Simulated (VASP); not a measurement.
A convergence study with VASP on MgI2 (atoms displaced from the space group 164 structure): a few settings are varied, all else stays as given below, so the limit is that of these other settings. The cell's lengths are 1 % over those of the tabulated start and one atom is moved, so it is off equilibrium.

```xyz
3
Lattice="2.0957 -3.6299 0.0000 2.0957 3.6299 0.0000 0.0000 0.0000 6.9286" Properties=species:S:1:pos:R:3 pbc="T T T"
Mg     0.0000     0.0000     0.0000
I      2.0957     1.2100     1.6767
I      2.1564    -1.2100     5.2519
```

Level of theory: PBE GGA, VASP's PBE PAW potentials (set 64) (plane waves; VASP 6.6.1). The last row used: 900 eV cut-off, 5×5×3 Γ-centred mesh, Gaussian smearing of 0.050 eV, potentials Mg_sv I.

Energies of different potentials or hybrids have different zeros.

```json
[
 {"setting": "ENCUT = 300, POTCAR Mg I", "E (eV/atom)": "-2.5678", "pressure (GPa)": "0.41", "largest force (eV/Å)": "0.119", "plane waves": "1262"},
 {"setting": "ENCUT = 400, POTCAR Mg I", "E (eV/atom)": "-2.5678", "pressure (GPa)": "0.41", "largest force (eV/Å)": "0.120", "plane waves": "1921"},
 {"setting": "ENCUT = 520, POTCAR Mg I", "E (eV/atom)": "-2.5679", "pressure (GPa)": "0.42", "largest force (eV/Å)": "0.120", "plane waves": "2850"},
 {"setting": "ENCUT = 700, POTCAR Mg I", "E (eV/atom)": "-2.5679", "pressure (GPa)": "0.42", "largest force (eV/Å)": "0.120", "plane waves": "4447"},
 {"setting": "ENCUT = 900, POTCAR Mg I", "E (eV/atom)": "-2.5679", "pressure (GPa)": "0.42", "largest force (eV/Å)": "0.120", "plane waves": "6472"},
 {"setting": "ENCUT = 300, POTCAR Mg_pv I", "E (eV/atom)": "-2.4160", "pressure (GPa)": "-15.16", "largest force (eV/Å)": "0.127", "plane waves": "1262"},
 {"setting": "ENCUT = 400, POTCAR Mg_pv I", "E (eV/atom)": "[?]", "pressure (GPa)": "[?]", "largest force (eV/Å)": "0.113", "plane waves": "1921"},
 {"setting": "ENCUT = 520, POTCAR Mg_pv I", "E (eV/atom)": "-2.5669", "pressure (GPa)": "0.48", "largest force (eV/Å)": "0.111", "plane waves": "2850"},
 {"setting": "ENCUT = 700, POTCAR Mg_pv I", "E (eV/atom)": "-2.5671", "pressure (GPa)": "0.44", "largest force (eV/Å)": "0.111", "plane waves": "4447"},
 {"setting": "ENCUT = 900, POTCAR Mg_pv I", "E (eV/atom)": "-2.5673", "pressure (GPa)": "0.51", "largest force (eV/Å)": "0.111", "plane waves": "6472"},
 {"setting": "ENCUT = 300, POTCAR Mg_sv I", "E (eV/atom)": "[?]", "pressure (GPa)": "[?]", "largest force (eV/Å)": "[?]", "plane waves": "1262"},
 {"setting": "ENCUT = 400, POTCAR Mg_sv I", "E (eV/atom)": "-2.5682", "pressure (GPa)": "-8.42", "largest force (eV/Å)": "0.113", "plane waves": "1921"},
 {"setting": "ENCUT = 520, POTCAR Mg_sv I", "E (eV/atom)": "-2.5750", "pressure (GPa)": "0.07", "largest force (eV/Å)": "0.110", "plane waves": "2850"},
 {"setting": "ENCUT = 700, POTCAR Mg_sv I", "E (eV/atom)": "-2.5735", "pressure (GPa)": "0.37", "largest force (eV/Å)": "0.110", "plane waves": "4447"},
 {"setting": "ENCUT = 900, POTCAR Mg_sv I", "E (eV/atom)": "-2.5704", "pressure (GPa)": "0.48", "largest force (eV/Å)": "0.109", "plane waves": "6472"}
]
```

**Question.** Fill in the missing entries.

**Answer.** 
- ENCUT = 400, POTCAR Mg_pv I, E (eV/atom): -2.5621
- ENCUT = 400, POTCAR Mg_pv I, pressure (GPa): -0.62
- ENCUT = 300, POTCAR Mg_sv I, E (eV/atom): -2.6836
- ENCUT = 300, POTCAR Mg_sv I, pressure (GPa): -47.84
- ENCUT = 300, POTCAR Mg_sv I, largest force (eV/Å): 0.115

Left out are rungs that failed or repeat a setting and relaxations that didn't move; long series are thinned to 24 rows.

The compound is MgI2 in the 1T layered structure. The cell was not relaxed at this level, it is distorted from the ideal structure.
